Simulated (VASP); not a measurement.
# CeSnO3 (Cm) in VASP: single point with PBEsol

Aim: the single point of CeSnO3 with PBEsol.

Everything below comes from runs of VASP 6.6.1. Logs are shortened: lines on timing, memory, paths and dates and some standing lists are left out, and cuts for length are marked.

### Step 1. The cell of the first run

It takes space group Cm (No. 8, monoclinic). Conventional cell: a = 8.552 Å, b = 8.552 Å, c = 4.442 Å, α = 90.00°, β = 90.00°, γ = 90.00°. Within 3.0 Å of Sn (site symmetry m) lie 4 O at 2.10 to 2.90 Å. Within 2.8 Å of Sn (site symmetry m) lie 2 O at 2.13 Å. Within 2.8 Å of Ce (site symmetry 1) lie 6 O at 2.15 to 2.30 Å. Within 2.9 Å of O (site symmetry m) lie 1 Sn at 2.10 Å and 2 Ce at 2.26 Å and 2 O at 2.88 Å. Within 2.8 Å of O (site symmetry m) lie 1 Sn at 2.15 Å and 2 Ce at 2.26 Å. O (site symmetry 1) has 1 Sn at 2.13 Å and 2 Ce at 2.26 to 2.27 Å within 2.8 Å. O (site symmetry 1) has 2 Ce at 2.15 to 2.30 Å and 8 O at 2.88 to 3.50 Å and 4 Sn at 2.90 to 3.20 Å within 3.5 Å.

### Step 2. Single point, PBEsol (atoms displaced along a vibrational mode)

INCAR reads:

```
ALGO = Normal
EDIFF = 1E-6
ENCUT = 520
GGA = PS
ISIF = 2
ISMEAR = 0
LASPH = T
LCHARG = F
LREAL = F
LWAVE = F
NBANDS = 55
NELM = 100
PREC = Accurate
SIGMA = 0.02
```

KPOINTS reads:

```
k-points
0
Gamma
  6 6 6
```

POSCAR reads:

```
CeSnO3
1.0
    6.0471053442      0.0000000000      0.0000000000
    0.0000000000      6.0471053442      0.0000000000
    0.0000000000      0.0000000000      4.4418875153
Sn Ce O
2 2 6
Direct
    0.4941316502     -0.0058683498      0.9385525545
    0.0014497665      0.5014497665      0.9385525545
    0.0007910170      0.0007964376      0.5152696319
    0.5007964376      0.5007910170      0.5152696319
    0.3278019612      0.8278019612      0.5897600800
    0.6814896492      0.1814896492      0.6146980404
    0.1782008080      0.3245131200      0.6022290602
    0.8245131200      0.6782008080      0.6022290602
    0.0194439607     -0.0125669295      0.0331553406
    0.4874330705      0.5194439607      0.0331553406
```

Potentials or basis: VASP PAW PBE potentials, release 64 (Sn_d, Ce, O).

Command:

```
> cat potpaw_PBE.64/Sn_d/POTCAR potpaw_PBE.64/Ce/POTCAR potpaw_PBE.64/O/POTCAR > POTCAR
> mpirun -np 1 vasp_std > vasp.out
```

OUTCAR:

```text
EDIFF = 1E-6
   ENCUT = 520
   GGA = PS
   ISIF = 2
   ISMEAR = 0
   LASPH = T
   LREAL = F
   NELM = 100
   PREC = Accurate

 ion  position               nearest neighbor table
   1  0.494  0.994  0.939-   5 2.10   6 2.15
   2  0.001  0.501  0.939-   7 2.13   8 2.13
   3  0.001  0.001  0.515-   9 2.15   8 2.26   5 2.26   6 2.26   7 2.27   9 2.30
   4  0.501  0.501  0.515-  10 2.15   7 2.26   5 2.26   6 2.26   8 2.27  10 2.30
   5  0.328  0.828  0.590-   1 2.10   3 2.26   4 2.26
   6  0.681  0.181  0.615-   1 2.15   3 2.26   4 2.26
   7  0.178  0.325  0.602-   2 2.13   4 2.26   3 2.27
   8  0.825  0.678  0.602-   2 2.13   3 2.26   4 2.27
   9  0.019  0.987  0.033-   3 2.15   3 2.30
  10  0.487  0.519  0.033-   4 2.15   4 2.30

  LATTYP: Found a simple tetragonal cell.
 ALAT       =     6.0471053442
 C/A-ratio  =     0.7345477319

  Lattice vectors:

 A1 = (   6.0471053442,   0.0000000000,   0.0000000000)
 A2 = (   0.0000000000,   6.0471053442,   0.0000000000)
 A3 = (   0.0000000000,   0.0000000000,   4.4418875153)

Analysis of symmetry for initial positions (statically):
=====================================================================
 Subroutine PRICEL returns:
 Original cell was already a primitive cell.

 Routine SETGRP: Setting up the symmetry group for a
 simple tetragonal supercell.

 Subroutine GETGRP returns: Found  2 space group operations
 (whereof  1 operations were pure point group operations)
 out of a pool of 16 trial point group operations.

The static configuration has the point symmetry C_1 .
 The point group associated with its full space group is C_1h.

Analysis of symmetry for dynamics (positions and initial velocities):
=====================================================================
 Subroutine PRICEL returns:
 Original cell was already a primitive cell.

 Routine SETGRP: Setting up the symmetry group for a
 simple tetragonal supercell.

 Subroutine GETGRP returns: Found  2 space group operations
 (whereof  1 operations were pure point group operations)
 out of a pool of 16 trial point group operations.

The dynamic configuration has the point symmetry C_1 .
 The point group associated with its full space group is C_1h.

 Subroutine INISYM returns: Found  2 space group operations
 (whereof  1 operations are pure point group operations),
 and found     1 'primitive' translations
[... 117 lines left out ...]
   ISIF   =      2    stress and relaxation
   ISYM   =      2    0-nonsym 1-usesym 2-fastsym
   POTIM  = 0.5000    time-step for ionic-motion
   TEBEG  =    0.0;   TEEND  =   0.0 temperature during run
   PSTRESS=    0.0 pullay stress
   NELECT =      88.0000    total number of electrons
   NUPDOWN=      -1.0000    fix difference up-down
   EMIN   =  10.00;   EMAX   =-10.00  energy-range for DOS
   EFERMI =   0.00;   METHOD = LEGACY
   ISMEAR =     0;   SIGMA  =   0.02  broadening in eV -4-tet -1-fermi 0-gaus
   EFERMI_NEDOS =   21; number of points for ismear=-14 and -15
   IALGO  =     38    algorithm
   IMIX   =      4    mixing-type and parameters
     AMIX     =   0.40;   BMIX     =  1.00
     AMIX_MAG =   1.60;   BMIX_MAG =  1.00
  volume/ion in A,a.u.               =      16.24       109.61
  Fermi-wavevector in a.u.,A,eV,Ry     =   1.334591  2.522011 24.233786  1.781133
  Thomas-Fermi vector in A             =   2.463361
   LORBIT       =      0    0 simple, 1 ext, 2 COOP (PROOUT), +10 PAW based schemes
   GGA     = PS    functional components
   LHFCALC =     F    Hartree Fock is set to
   AEXX    =    0.0000 exact exchange contribution
   IVDW    =     0    specifies the selected vdW correction
   LEPSILON=     F    determine dielectric tensor
   LRPA    =     F    only Hartree local field effects (RPA)
 non-spin polarized calculation
 Gauss-broadening in eV      SIGMA  =   0.02
  energy-cutoff  :      520.00
  volume of cell :      162.43
 maximum number of plane-waves:      4412
 NGX is ok and might be reduce to    48
   NGX = 23   NGY = 23   NGZ = 17

 number of electron      88.0000013 magnetization

 Free energy of the ion-electron system (eV)
  ---------------------------------------------------
  ext. energy  EPLUGINS =         0.00000000
  ---------------------------------------------------
  free energy    TOTEN  =       -76.66026593 eV

  energy without entropy =      -76.66026593  energy(sigma->0) =      -76.66026593

 E-fermi :   5.0756     XC(G=0): -10.6314

 val. band max:        4.9344528489   @ k =   0.0000   0.0000   0.5000
 cond. band min:       6.2175061285   @ k =   0.5000   0.5000   0.5000
 fundamental gap:      1.2830532797
 Fermi energy:         5.0755950302

 k-point     1 :       0.0000    0.0000    0.0000
  band No.  band energies     occupation
      1     -28.1255      2.00000
      2     -28.0653      2.00000
      3     -15.5395      2.00000
      4     -15.5246      2.00000
      5     -15.4830      2.00000
      6     -15.4381      2.00000
[... 1381 lines left out ...]
     54       6.8351      0.00000
     55       6.8903      0.00000

 [... further k-points ...]

------------------------ aborting loop because EDIFF is reached ----------------------------------------

  FORCE on cell =-STRESS in cart. coord.  units (eV):
  Direction    XX          YY          ZZ          XY          YZ          ZX
  --------------------------------------------------------------------------------------
  -------------------------------------------------------------------------------------
  Total       -0.1777889     -0.1777889      0.0836402      0.0120837      0.0590042      0.0590039
  in kB       -1.7536894     -1.7536894      0.8250175      0.1191917      0.5820102      0.5820081
  external PRESSURE =      -0.8941204 kB  Pullay stress =       0.0000000 kB

 VOLUME and BASIS-vectors are now :
 -----------------------------------------------------------------------------
  energy-cutoff  :      520.00
  volume of cell :      162.43
      direct lattice vectors                 reciprocal lattice vectors
     6.047105344  0.000000000  0.000000000     0.165368378  0.000000000  0.000000000
     0.000000000  6.047105344  0.000000000     0.000000000  0.165368378  0.000000000
     0.000000000  0.000000000  4.441887515     0.000000000  0.000000000  0.225129519

 POSITION                                       TOTAL-FORCE (eV/Angst)
 -----------------------------------------------------------------------------------
      2.98807      6.01162      4.16894        -0.070770     -0.070770      0.144378
      0.00877      3.03232      4.16894         0.016991      0.016991      0.094955
      0.00478      0.00482      2.28877         0.008581      0.013976      0.003602
      3.02837      3.02834      2.28877         0.013976      0.008581      0.003602
      1.98225      5.00581      2.61965        -0.020087     -0.020087     -0.070522
      4.12104      1.09749      2.73042         0.037329      0.037329     -0.039980
      1.07760      1.96237      2.67503         0.028422     -0.024700     -0.033486
      4.98592      4.10115      2.67503        -0.024700      0.028422     -0.033486
      0.11758      5.97111      0.14727         0.028130     -0.017872     -0.034532
      2.94756      3.14113      0.14727        -0.017872      0.028130     -0.034532
 -----------------------------------------------------------------------------------
    total drift:                               -0.000616     -0.000616      0.001715

  FREE ENERGIE OF THE ION-ELECTRON SYSTEM (eV)
  ---------------------------------------------------
  free  energy   TOTEN  =       -76.6602659256 eV

  energy  without entropy=      -76.6602659256  energy(sigma->0) =      -76.66026593
```

Run time: 59 min. Hardware: 1 thread of Intel Xeon 8259CL, shared host; peak memory 0.66 GiB.

What came out:

- Free energy: -76.6603 eV
- Pressure: -0.1 GPa
- Largest force: 0.176 eV/Å
- Band gap on the k mesh: 1.28 eV (least direct gap 1.34 eV)

Forces on the atoms (eV/Å):
```
Sn  -0.071 -0.071  0.144
Sn   0.017  0.017  0.095
Ce   0.009  0.014  0.004
Ce   0.014  0.009  0.004
O   -0.020 -0.020 -0.071
O    0.037  0.037 -0.040
O    0.028 -0.025 -0.033
O   -0.025  0.028 -0.033
O    0.028 -0.018 -0.035
O   -0.018  0.028 -0.035
```

Levels at points of the mesh, in eV from the valence-band top:
| k point | band 40 | band 41 | band 42 | band 43 | band 44 | band 45 | band 46 | band 47 | band 48 | band 49 |
| --- | --- | --- | --- | --- | --- | --- | --- | --- | --- | --- |
| (0.00, 0.00, 0.00) | -1.77 | -1.76 | -1.24 | -0.83 | -0.80 | 1.34 | 1.39 | 1.40 | 1.40 | 1.52 |
| (0.50, 0.00, 0.00) | -1.73 | -0.91 | -0.90 | -0.71 | -0.67 | 1.38 | 1.38 | 1.50 | 1.50 | 1.58 |
| (0.50, 0.50, 0.00) | -1.56 | -0.90 | -0.85 | -0.20 | -0.15 | 1.39 | 1.39 | 1.53 | 1.53 | 1.63 |
| (0.00, 0.00, 0.50) | -1.13 | -1.10 | -1.03 | -0.86 | 0.00 | 1.39 | 1.41 | 1.41 | 1.43 | 1.50 |
| (0.50, 0.00, 0.50) | -1.56 | -1.20 | -1.09 | -0.35 | -0.25 | 1.34 | 1.36 | 1.45 | 1.46 | 1.48 |
| (0.50, 0.50, 0.50) | -1.31 | -1.04 | -1.03 | -0.10 | -0.08 | 1.28 | 1.29 | 1.47 | 1.47 | 1.54 |

Caveat: the cell differs from its parent crystal (atoms displaced along a vibrational mode); the PAW data sets were made with another functional, which shifts forces and pressure a little; spin-orbit coupling is left out, which moves the levels of the heavy elements; semilocal functionals describe open f shells poorly, which spoils levels, moments and volumes. A k mesh can miss the band edges.
